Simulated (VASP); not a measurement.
# InHF₂: constrained RPA: how the levels kept from screening move one pair's Coulomb integrals

InHF₂, molecule in box, 4 atoms in the cell. PBE, constrained RPA for the effective Coulomb interaction; PAW potentials F_GW, In_d_GW, H_GW (PBE set).

Room added around the molecule (Å): 8; Target states: HOMO and LUMO; Empty bands asked for: 341; Cutoff of the response function (eV): 80.

## Input

INCAR.step1:
```
  ENCUT = 490
  PREC = Accurate
  ISMEAR = -1
  SIGMA = 0.02
  LASPH = True
  EDIFF = 1E-7
  GGA = PE
  ALGO = Normal
  NELM = 150
  LWAVE = True
  LCHARG = False
```

INCAR.step2, as INCAR.step1 but for:
```
- NELM = 150
+ NELM = 40
+ NELMIN = 12
+ NBANDS = 355
+ LOPTICS = True
```

INCAR.step3:
```
  ENCUT = 490
  PREC = Accurate
  ISMEAR = -1
  SIGMA = 0.02
  LASPH = True
  GGA = PE
  ALGO = CRPA
  NBANDS = 356
  ENCUTGW = 80
  PRECFOCK = Fast
  LOCALIZED_BASIS = BLOCH
  LWAVE = False
  LCHARG = False
  NTARGET_STATES = 14 15
```

INCAR.step4, as INCAR.step3 but for:
```
+ NCRPA_BANDS = 14 15
```

INCAR.step5 to INCAR.step6 change the same tag again: NCRPA_BANDS = 13 14 15 16, 12 13 14 15 16 17.

KPOINTS:
```
k-points
0
Gamma
  1 1 1
```

POSCAR:
```
InHF2
1.0
   11.0400000000      0.0000000000      0.0000000000
    0.0000000000     10.5000000000      0.0000000000
    0.0000000000      0.0000000000      9.8000000000
F In H
2 1 1
Direct
    0.3625407600      0.4127476200      0.5335204100
    0.6374592400      0.3807571400      0.5916326500
    0.5199773500      0.4872809500      0.4998367300
    0.5491077900      0.6192428600      0.4083673500
```

Commands (each step's output is kept before the next begins):
```
cat potpaw_PBE.64/F_GW/POTCAR potpaw_PBE.64/In_d_GW/POTCAR potpaw_PBE.64/H_GW/POTCAR > POTCAR
cp INCAR.step1 INCAR
mpirun -np 4 vasp_std > vasp.out
cp INCAR.step2 INCAR
mpirun -np 4 vasp_std > vasp.out
cp INCAR.step3 INCAR
mpirun -np 4 vasp_std > vasp.out
rm WFULL*.tmp
cp INCAR.step4 INCAR
mpirun -np 4 vasp_std > vasp.out
rm WFULL*.tmp
cp INCAR.step5 INCAR
mpirun -np 4 vasp_std > vasp.out
rm WFULL*.tmp
cp INCAR.step6 INCAR
mpirun -np 4 vasp_std > vasp.out
```

## Result

- Smallest screened Coulomb mean in the table (eV): 7.22
- Largest (eV): 7.25

The same integrals with different levels kept from screening:

| Transitions left out of the screening | Number of target states | Screened Coulomb mean (eV) | Screened exchange between states (eV) | Bare exchange between states (eV) |
|---|---|---|---|---|
| nothing | 2 | 7.22 | 0.33 | 0.66 |
| HOMO and LUMO (bands 14 to 15) | 2 | 7.23 | 0.38 | 0.66 |
| HOMO-1 to LUMO+1 (bands 13 to 16) | 2 | 7.24 | 0.38 | 0.66 |
| HOMO-2 to LUMO+2 (bands 12 to 17) | 2 | 7.25 | 0.38 | 0.66 |

Target levels:

| Band | Energy (eV) | Occupation |
|---|---|---|
| 14 | -7.95 | 1.00 |
| 15 | -2.47 | 0.00 |

VASP 6.6.1 took 302 s on 4 cores (AMD EPYC 7R13 (Zen 3)), a shared host.
